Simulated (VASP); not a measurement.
VASP runs on MgSnF$_{6}$ (space group R-3) share one base input (PBEsol GGA, plane waves, VASP's PBE PAW potentials (set 64)) and change the settings named in each case.

### KPOINTS
```
Automatic mesh
0
Gamma
5 5 5
0 0 0
```

POSCAR:
```
MgSnF6
1
    2.5624380000     1.4794240000     4.5759320000
   -2.5624380000     1.4794240000     4.5759320000
    0.0000000000    -2.9588490000     4.5759320000
Mg Sn F
1 1 6
Direct
  0.5000000000   0.5000000000   0.5000000000
  0.0000000000   0.0000000000   0.0000000000
  0.7494000000   0.1321370000   0.3675500000
  0.2506000000   0.8678630000   0.6324500000
  0.3675500000   0.7494000000   0.1321370000
  0.6324500000   0.2506000000   0.8678630000
  0.1321370000   0.3675500000   0.7494000000
  0.8678630000   0.6324500000   0.2506000000
```

INCAR:
```
LASPH = .True.
ISMEAR = 0   ! Gaussian
SYSTEM = MgSnF6
LWAVE = .False.
SIGMA = 0.01   ! width (eV)
ALGO = Normal   ! blocked Davidson
ISIF = 2   ! forces and stress, cell fixed
LCHARG = .False.
GGA = PS   ! PBEsol
LREAL = .False.
PREC = Accurate
NELM = 100
ENCUT = 400   ! plane-wave cut-off (eV)
LMAXMIX = 4   ! l cut-off of mixed one-centre charges
EDIFF = 1E-6   ! SCF stop (eV)
```

POTCAR, in this order: Mg Sn_d F (PBE.64 set). Program: vasp_std.

| change | E(σ→0) (eV/atom) | pressure (GPa) | gap on the mesh (eV) |
|---|---|---|---|
| base run | -5.1230 | -6.79 | 5.45 |
| GGA removed, POTCAR Mg Sn_d F (LDA.64 set) | -5.4934 | -11.50 | 5.32 |
| GGA_COMPAT = .FALSE., LNONCOLLINEAR = .TRUE., LSORBIT = .TRUE., MAGMOM = 0.0 0.0 0.0 0.0 0.0 0.0 0.0 0.0 0.0 0.0 0.0 0.0 0.0 0.0 0.0 0.0 0.0 0.0 0.0 0.0 0.0 0.0 0.0 0.0, program vasp_ncl | -5.1275 | -6.81 | 5.44 |
| KPOINTS 2×2×2 Γ-centred mesh | [?] | [?] | [?] |

Problem. Fill in the missing entries.

Solution. 
- KPOINTS 2×2×2 Γ-centred mesh, E(σ→0) (eV/atom): -5.1233
- KPOINTS 2×2×2 Γ-centred mesh, pressure (GPa): -6.66
- KPOINTS 2×2×2 Γ-centred mesh, gap on the mesh (eV): 5.45

Energies of different potentials or functionals have different zeros. At this cut-off the stress carries a Pulay error, which pulls relaxed volumes low.

The structure comes from a computed database's MgSnF6 entry (R-3); how it stands against other phases isn't given here. The cell was not relaxed at this level, and it may have been scaled.
